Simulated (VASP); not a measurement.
VASP runs on CoO (rock salt, AFM-II order) share one base input (PBE GGA, plane waves, VASP's PBE PAW potentials (set 64)) and change the settings named in each case.

POSCAR:
```
CoO
1
    4.3452000000     2.1726000000     2.1726000000
    2.1726000000     4.3452000000     2.1726000000
    2.1726000000     2.1726000000     4.3452000000
Co O
2 2
Direct
  0.0000000000   0.0000000000   0.0000000000
  0.5000000000   0.5000000000   0.5000000000
  0.2500000000   0.2500000000   0.2500000000
  0.7500000000   0.7500000000   0.7500000000
```

INCAR:
```
SYSTEM  =  CoO
PREC  =  Accurate; ENCUT  =  520; LREAL  =  .FALSE.
LASPH  =  .TRUE.
EDIFF  =  1E-6; NELM  =  100; ALGO  =  Normal
LMAXMIX  =  4
ISMEAR  =  0; SIGMA  =  0.05
GGA  =  PE
MAGMOM  =  3.0 -3.0 2*0.0
ISPIN  =  2
ISIF  =  2
LWAVE  =  .FALSE.; LCHARG  =  .FALSE.; LORBIT  =  10
```

KPOINTS:
```
Automatic mesh
0
Gamma
8 8 8
0 0 0
```

POTCAR, in this order: Co O (PBE.64 set). Program: vasp_std.

| change | E (eV/atom) | P (GPa) | −TS (eV) |
|---|---|---|---|
| base run | -6.5691 | -11.33 | -0.0018 |
| ISPIN = 1, the spin start removed | -6.2034 | -26.20 | -0.0122 |
| MAGMOM = 0 0 0 0 | -6.2034 | -26.20 | -0.0122 |
| NUPDOWN = 1 | ? | ? | ? |
| NUPDOWN = 2 | -6.4995 | -12.39 | -0.0037 |

Task: Fill in the missing entries.

Result: 
- NUPDOWN = 1, E (eV/atom): -6.5457
- NUPDOWN = 1, P (GPa): -13.02
- NUPDOWN = 1, −TS (eV): -0.0089

The compound is CoO in the rock salt, AFM-II order structure. The cell was not relaxed at this level.
